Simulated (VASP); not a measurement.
# BaTiO3: structure and properties in VASP

What structure does BaTiO3 take at this level, and what are its properties? The steps: full relaxation (AM05), second relaxation, single point with fields (AM05), bands along the symmetry lines (AM05), density of states (AM05), vibrations at Γ (AM05), electric field gradients (AM05) and optical spectrum (AM05). The start is a cell from a database of measured crystal structures.

Main program and level: VASP 6.6.1; AM05; plane waves and PAW (Ba_sv, Ti_sv, O).

## Step 1: Set-up

Before any relaxation, the start is as follows. The structure is trigonal, space group R3m (No. 160). The conventional cell has a = 5.655 Å, b = 5.655 Å, c = 6.955 Å, α = 90.00°, β = 90.00°, γ = 120.00°. Nearest to Ba lie 12 O at 2.79 to 2.89 Å. Nearest to Ti lie 6 O at 1.87 to 2.14 Å. Nearest to O lie 2 Ti at 1.87 to 2.14 Å and 4 Ba at 2.79 to 2.89 Å. Farther neighbours and most contacts between anions are not listed.

As a file:

```cif
data_structure
_symmetry_space_group_name_H-M 'P 1'
_symmetry_Int_Tables_number 1
_cell_length_a 4.0042
_cell_length_b 4.0042
_cell_length_c 4.0042
_cell_angle_alpha 89.837
_cell_angle_beta 89.837
_cell_angle_gamma 89.837
_cell_volume 64.20
loop_
_atom_site_label
_atom_site_type_symbol
_atom_site_fract_x
_atom_site_fract_y
_atom_site_fract_z
_atom_site_occupancy
Ba1 Ba 0.00000 0.00000 0.00000 1
Ti2 Ti 0.48450 0.48450 0.48450 1
O3 O 0.50860 0.50860 0.01750 1
O4 O 0.01750 0.50860 0.50860 1
O5 O 0.50860 0.01750 0.50860 1
```

## Step 2: Full relaxation (AM05)

The start need not lie at this functional's minimum. ISIF = 3 frees volume, shape and positions, and EDIFFG sets the threshold on forces and stress at which the search stops. AM05 is built from the electron gas and the surface model, and does well on lattice constants.

Contents of INCAR:

```
SYSTEM = BaTiO3
PREC = Accurate
ENCUT = 520
EDIFF = 1E-06
NELM = 100
ISMEAR = 0
SIGMA = 0.05
LREAL = .FALSE.
ALGO = Normal
GGA = AM
NBANDS = 26
LASPH = .TRUE.
LORBIT = 11
LWAVE = .FALSE.
LCHARG = .FALSE.
KPAR = 4
IBRION = 2
NSW = 60
ISIF = 3
EDIFFG = -0.01
```

Contents of POSCAR:

```
BaTiO3
1.0
    2.8273666084      1.6323808724      2.3183934932
   -2.8273666084      1.6323808724      2.3183934932
    0.0000000000     -3.2647617449      2.3183934932
Ba Ti O
1 1 3
Direct
    0.0000000000      0.0000000000      0.0000000000
    0.4845000000      0.4845000000      0.4845000000
    0.5086000000      0.5086000000      0.0175000000
    0.0175000000      0.5086000000      0.5086000000
    0.5086000000      0.0175000000      0.5086000000
```

Contents of KPOINTS:

```
Automatic mesh
0
Gamma
6 6 6
0 0 0
```

Potentials, in the order of the species: Ba_sv, Ti_sv and O (PBE family, release 64).

Launch:

```bash
$ mpirun -np 4 vasp_std
```

What it wrote:

```text
[banner, memory and clock lines left out]
running    4 mpi-ranks, on    1 nodes
 distrk:  each k-point on    1 cores,    4 groups
 distr:  one band on    1 cores,    1 groups

 POSCAR found type information on POSCAR BaTiO
 POSCAR found :  3 types and       5 ions
|                                                                             |
|               ----> ADVICE to this user running VASP <----                  |
|                                                                             |
|     You enforced a specific xc type in the INCAR file but a different       |
|     [... a line on the potential file left out ...]
|     I HOPE YOU KNOW WHAT YOU ARE DOING!                                     |
|                                                                             |

 LDA part: xc-table for (Slater+PW92), standard interpolation
 POSCAR, INCAR and KPOINTS ok, starting setup
 FFT: planning ... GRIDC
 FFT: planning ... GRID_SOFT
 FFT: planning ... GRID
 WAVECAR not read
 entering main loop
       N       E                     dE             d eps       ncg     rms          rms(c)
DAV:   1     0.454997499992E+03    0.45500E+03   -0.21123E+04  1664   0.168E+03
DAV:   2    -0.202269515169E+00   -0.45520E+03   -0.43886E+03  1964   0.459E+02
DAV:   3    -0.482771520384E+02   -0.48075E+02   -0.47750E+02  2358   0.144E+02
DAV:   4    -0.505384109953E+02   -0.22613E+01   -0.22582E+01  2444   0.277E+01
DAV:   5    -0.506050447501E+02   -0.66634E-01   -0.66618E-01  2326   0.377E+00    0.235E+01
DAV:   6    -0.409805522195E+02    0.96245E+01   -0.59324E+01  2528   0.720E+01    0.995E+00
DAV:   7    -0.409510291128E+02    0.29523E-01   -0.10815E+01  2204   0.243E+01    0.704E+00
DAV:   8    -0.407883252380E+02    0.16270E+00   -0.99091E-01  2196   0.950E+00    0.271E+00
DAV:   9    -0.408153074743E+02   -0.26982E-01   -0.22795E-01  2324   0.320E+00    0.111E+00
DAV:  10    -0.408046916720E+02    0.10616E-01   -0.84572E-02  2224   0.285E+00    0.409E-01
DAV:  11    -0.408034794062E+02    0.12123E-02   -0.73257E-03  2500   0.683E-01    0.101E-01
DAV:  12    -0.408035100183E+02   -0.30612E-04   -0.16762E-03  2176   0.428E-01    0.705E-02
DAV:  13    -0.408034535968E+02    0.56422E-04   -0.21931E-04  2384   0.111E-01    0.161E-02
DAV:  14    -0.408034581614E+02   -0.45646E-05   -0.23355E-05  2130   0.462E-02    0.214E-02
DAV:  15    -0.408034551033E+02    0.30581E-05   -0.60774E-06  1962   0.269E-02    0.593E-03
DAV:  16    -0.408034548778E+02    0.22552E-06   -0.65520E-07  1204   0.607E-03
   1 F= -.40803455E+02 E0= -.40803455E+02  d E =-.408035E+02
 curvature:   0.00 expect dE= 0.000E+00 dE for cont linesearch  0.000E+00
 trial: gam= 0.00000 g(F)=  0.121E-02 g(S)=  0.814E-02 ort = 0.000E+00 (trialstep = 0.100E+01)
 search vector abs. value=  0.934E-02
 bond charge predicted
       N       E                     dE             d eps       ncg     rms          rms(c)
DAV:   1    -0.408629313255E+02   -0.59476E-01   -0.19687E+00  1946   0.137E+01    0.210E+00
DAV:   2    -0.408108101808E+02    0.52121E-01   -0.19964E-01  2054   0.400E+00    0.747E-01
DAV:   3    -0.408029699928E+02    0.78402E-02   -0.57490E-02  1820   0.140E+00    0.226E-01
DAV:   4    -0.408027870469E+02    0.18295E-03   -0.10970E-02  2646   0.640E-01    0.160E-01
DAV:   5    -0.408030659785E+02   -0.27893E-03   -0.86030E-04  2472   0.249E-01    0.993E-02
DAV:   6    -0.408034793305E+02   -0.41335E-03   -0.92515E-04  2688   0.145E-01    0.681E-02
DAV:   7    -0.408035831906E+02   -0.10386E-03   -0.19702E-04  2150   0.885E-02    0.113E-02
DAV:   8    -0.408035862332E+02   -0.30426E-05   -0.26792E-05  2318   0.247E-02    0.116E-02
DAV:   9    -0.408035864913E+02   -0.25809E-06   -0.29226E-06  1672   0.123E-02
   2 F= -.40803586E+02 E0= -.40803586E+02  d E =-.131614E-03
[... from here on, the cycles between the ionic steps are left out ...]
   3 F= -.40805778E+02 E0= -.40805778E+02  d E =-.232318E-02
   4 F= -.40806609E+02 E0= -.40806609E+02  d E =-.831395E-03
   5 F= -.40807534E+02 E0= -.40807534E+02  d E =-.175607E-02
   6 F= -.40807613E+02 E0= -.40807613E+02  d E =-.183477E-02
   7 F= -.40807664E+02 E0= -.40807664E+02  d E =-.507105E-04
   8 F= -.40807669E+02 E0= -.40807669E+02  d E =-.565061E-04
   9 F= -.40807687E+02 E0= -.40807687E+02  d E =-.178735E-04
 trial-energy change:   -0.000018  1 .order   -0.000020   -0.000097    0.000057
 step:   0.6687(harm=  0.6687)  dis= 0.00048  next Energy=   -40.807700 (dE=-0.304E-04)
 bond charge predicted
       N       E                     dE             d eps       ncg     rms          rms(c)
DAV:   1    -0.408076763773E+02    0.10503E-04   -0.51263E-03  2060   0.103E+00    0.364E-02
DAV:   2    -0.408077022801E+02   -0.25903E-04   -0.41252E-04  1668   0.141E-01    0.197E-02
DAV:   3    -0.408076998185E+02    0.24616E-05   -0.22186E-05  2590   0.342E-02    0.524E-03
DAV:   4    -0.408076995625E+02    0.25599E-06   -0.13353E-06  1508   0.106E-02
  10 F= -.40807700E+02 E0= -.40807700E+02  d E =-.302339E-04
 curvature:  -0.73 expect dE=-0.204E-05 dE for cont linesearch -0.147E-06
 trial: gam= 0.06077 g(F)=  0.182E-05 g(S)=  0.978E-06 ort =-0.632E-05 (trialstep = 0.986E+00)
 search vector abs. value=  0.276E-05
 reached required accuracy - stopping structural energy minimisation
```

Wall time 65 s (4 MPI ranks of AMD EPYC 9R14 (Zen 4), shared host); peak memory 0.8 GiB.

Lines that name or quote the potential files are left out of all logs, and their timing lines are given in words.

OUTCAR, selected parts (step 2):

```text
ion  position               nearest neighbor table
   1  0.000  0.000  0.000-   3 2.79   4 2.79   5 2.79   4 2.83   5 2.83   5 2.83   4 2.83   3 2.83
                             3 2.83   3 2.89   4 2.89   5 2.89   2 3.37   2 3.43   2 3.43   2 3.43
   2  0.484  0.484  0.484-   4 1.87   5 1.87   3 1.87   5 2.14   4 2.14   3 2.14   1 3.37   1 3.43
                             1 3.43   1 3.43   1 3.50   1 3.50   1 3.50   1 3.59
   3  0.509  0.509  0.017-   2 1.87   2 2.14   1 2.79   1 2.83   1 2.83   1 2.89
   4  0.017  0.509  0.509-   2 1.87   2 2.14   1 2.79   1 2.83   1 2.83   1 2.89
   5  0.509  0.017  0.509-   2 1.87   2 2.14   1 2.79   1 2.83   1 2.83   1 2.89

  LATTYP: Found a trigonal (rhomboedric) cell.
 ALAT       =     4.0042000000
 COS(alpha) =     0.0028448828

 Subroutine GETGRP returns: Found  6 space group operations
 (whereof  6 operations were pure point group operations)

The static configuration has the point symmetry C_3v.

 Found     32 irreducible k-points:

   k-points           NKPTS =     32   k-points in BZ     NKDIM =     32   number of bands    NBANDS=     26

   dimension x,y,z NGX =    30 NGY =   30 NGZ =   30
   dimension x,y,z NGXF=    60 NGYF=   60 NGZF=   60

   ENCUT  =  520.0 eV  38.22 Ry    6.18 a.u.   7.45  7.45  7.45*2*pi/ulx,y,z

   NELECT =      40.0000    total number of electrons

 k-points in reciprocal lattice and weights: Automatic mesh
   0.00000000  0.00000000  0.00000000       0.005
   0.16666667  0.00000000 -0.00000000       0.028
   0.33333333  0.00000000  0.00000000       0.028
   0.50000000  0.00000000  0.00000000       0.014
   0.16666667  0.16666667 -0.00000000       0.028
   0.33333333  0.16666667  0.00000000       0.056
   0.50000000  0.16666667 -0.00000000       0.056
  -0.33333333  0.16666667  0.00000000       0.056
  -0.16666667  0.16666667  0.00000000       0.028
[...]
-0.33333333  0.50000000  0.33333333       0.028
   0.50000000  0.50000000  0.50000000       0.005

 average (electrostatic) potential at core
       1 -32.8702       2 -76.4343       3 -69.6349       4 -69.6349       5 -69.6349

 E-fermi :   3.8110

 k-point     1 :       0.0000    0.0000    0.0000
  band No.  band energies     occupation
    ...
     16       2.2390      2.00000
     17       2.5333      2.00000
     18       2.9841      2.00000
     19       3.1355      2.00000
     20       3.1355      2.00000
     21       6.0069      0.00000
     22       6.0069      0.00000
     23       6.1714      0.00000
     24       8.1139      0.00000
     25       8.1139      0.00000
    ...

 k-point     2 :       0.1667    0.0000   -0.0000
  band No.  band energies     occupation
    ...
     16       1.9930      2.00000
     17       2.3460      2.00000
     18       2.6043      2.00000
     19       3.0274      2.00000
     20       3.0573      2.00000
     21       6.0475      0.00000
     22       6.3649      0.00000
     23       6.3917      0.00000
     24       8.1099      0.00000
     25       8.7102      0.00000
    ...

 k-point     3 :       0.3333    0.0000    0.0000
  band No.  band energies     occupation
    ...
     16       1.6469      2.00000
     17       2.0037      2.00000
     18       2.1219      2.00000
     19       2.7287      2.00000
     20       2.8248      2.00000
     21       6.1387      0.00000
     22       6.9937      0.00000
     23       7.1114      0.00000
     24       8.0942      0.00000
     25       9.4495      0.00000
    ...

  Total        0.0068828      0.0068828     -0.0025661      0.0000000      0.0000000      0.0000000
  in kB        0.1698388      0.1698388     -0.0633196      0.0000000      0.0000000      0.0000000
  external PRESSURE =       0.0921194 kB  Pullay stress =       0.0000000 kB

  energy-cutoff  :      520.00
  volume of cell :       64.93
      direct lattice vectors                 reciprocal lattice vectors
     2.837014433  1.637951047  2.328758652     0.176241613  0.101753143  0.143137776
    -2.837014433  1.637951047  2.328758652    -0.176241613  0.101753143  0.143137776
    -0.000000000 -3.275902094  2.328758652     0.000000000 -0.203506285  0.143137776

 POSITION                                       TOTAL-FORCE (eV/Angst)
 -----------------------------------------------------------------------------------
     -0.00000     -0.00000      6.96370        -0.000000     -0.000000      0.005271
     -0.00000     -0.00000      3.37609         0.000000      0.000000     -0.001159
     -0.00000      1.60821      2.42001        -0.000000     -0.000978     -0.001371
     -1.39275     -0.80411      2.42001         0.000847      0.000489     -0.001371
      1.39275     -0.80411      2.42001        -0.000847      0.000489     -0.001371
 -----------------------------------------------------------------------------------
    total drift:                               -0.000000      0.000002      0.000016

  FREE ENERGIE OF THE ION-ELECTRON SYSTEM (eV)
  ---------------------------------------------------
  free  energy   TOTEN  =       -40.8076995625 eV

  energy  without entropy=      -40.8076995625  energy(sigma->0) =      -40.80769956

 reached required accuracy - stopping structural energy minimisation

 total charge
# of ion       s       p       d       tot
------------------------------------------
    1        2.001   5.639   0.327   7.967
    2        2.225   6.280   1.810  10.315
    3        1.563   3.453   0.000   5.016
    4        1.563   3.453   0.000   5.016
    5        1.563   3.453   0.000   5.016
--------------------------------------------------
tot          8.915  22.278   2.137  33.329

[... 3 further parts left out ...]
```

CONTCAR:

```
BaTiO3
   1.00000000000000
     2.8370144333224481    1.6379510467155602    2.3287586524641433
    -2.8370144333224481    1.6379510467155602    2.3287586524641433
    -0.0000000000000000   -3.2759020935319079    2.3287586524644577
  Ba              Ti              O
     1     1     3
Direct
     0.9967691347773360    0.9967691347773360    0.9967691347773358
     0.4832457374542822    0.4832457374542822    0.4832457374542822
     0.5100358557823215    0.5100358557823215    0.0191134162037371
     0.0191134162037371    0.5100358557823215    0.5100358557823215
     0.5100358557823215    0.0191134162037371    0.5100358557823215
```

The gap is read on the k-mesh alone, so it is an upper bound where the band edges lie off the mesh. Harder data sets than Ba_sv exist (the GW ones), and pressures, volumes and forces can shift noticeably with them. The PAW data sets were made with PBE, which is usual practice but a small mismatch for other functionals. The run keeps the 6 symmetry operations of its start, so it cannot find a distortion of lower symmetry.

The steps of the relaxation:

```
step  energy less that of the first step (eV)  largest force (eV/Å)  pressure (GPa)  volume (Å³)
   1                                   0.0000                0.1206            1.32        64.20
   2                                  -0.0001                0.1404           -1.37        65.19
   3                                  -0.0023                0.1001           -0.10        64.70
   4                                  -0.0032                0.0707           -0.04        64.74
   5                                  -0.0041                0.0312            0.03        64.84
   6                                  -0.0042                0.0248            0.08        64.88
   7                                  -0.0042                0.0199           -0.15        64.98
   8                                  -0.0042                0.0209           -0.12        64.95
   9                                  -0.0042                0.0117            0.04        64.92
  10                                  -0.0042                0.0053            0.01        64.93
```

```
conventional cell, symmetrised  before  after  change
                         a (Å)   5.655  5.674  +0.3 %
                         b (Å)   5.655  5.674  +0.3 %
                         c (Å)   6.955  6.986  +0.4 %
              volume (Å³/atom)   12.84  12.99  +1.1 %
```

The atoms that moved most (Å, as changes of fractional coordinates times the final cell):

```
atom      dx      dy      dz  length
 Ba1   0.000   0.000  -0.023   0.023
  O4   0.001   0.000   0.010   0.010
  O5  -0.001   0.000   0.010   0.010
  O3   0.000  -0.001   0.010   0.010
 Ti2   0.000   0.000  -0.009   0.009
```

The relaxed structure:

```xyz
5
Lattice="2.8370 1.6380 2.3288 -2.8370 1.6380 2.3288 0.0000 -3.2759 2.3288" Properties=species:S:1:pos:R:3 pbc="T T T"
Ba    0.0000    0.0000   -0.0226
Ti    0.0000    0.0000    3.3761
O     0.0000    1.6082    2.4200
O    -1.3928   -0.8041    2.4200
O     1.3928   -0.8041    2.4200
```

This step gave:

```yaml
electrons: 40
bands: 26
irreducible_k_points: 32
symmetry_operations: 6
free_energy_toten: -40.81 eV
fermi_energy: 3.811 eV
pressure: 0.009212 GPa
metallic: no
valence_top_at_k: 0.5, 0.5, 0.5
conduction_bottom_at_k: 0, 0, 0
least_direct_gap_at_k: 0, 0, 0
scf_cycles_over_all_ionic_steps: 73
gap_on_the_k_mesh: 2.420 eV
least_direct_gap_on_the_k_mesh: 2.871 eV
```

It ends with a largest force of 0.005 eV/Å and a pressure of 0.01 GPa. The volume lies +1.1 % from that of the database's start.

[end of part 1 of 6]

[Lines on the potential files, build, host, timing and source positions are cut from VASP's logs without a mark.]

[Logs are printed without paths, hosts, clocks, repeated set-up lines and the standing remarks that a program may print on its own settings, such as how far it seeks lower states.]

[Hosts, paths, dates, database ids (printed as entryN), source tags and the programs' standing remarks are cut or masked in the printed files.]

[A measured line is paired with the nearest computed mode of its activity, which favours agreement.]

[In band tables of VASP the shares of atoms and orbitals are scaled to a sum of 1 inside the atoms' spheres.]
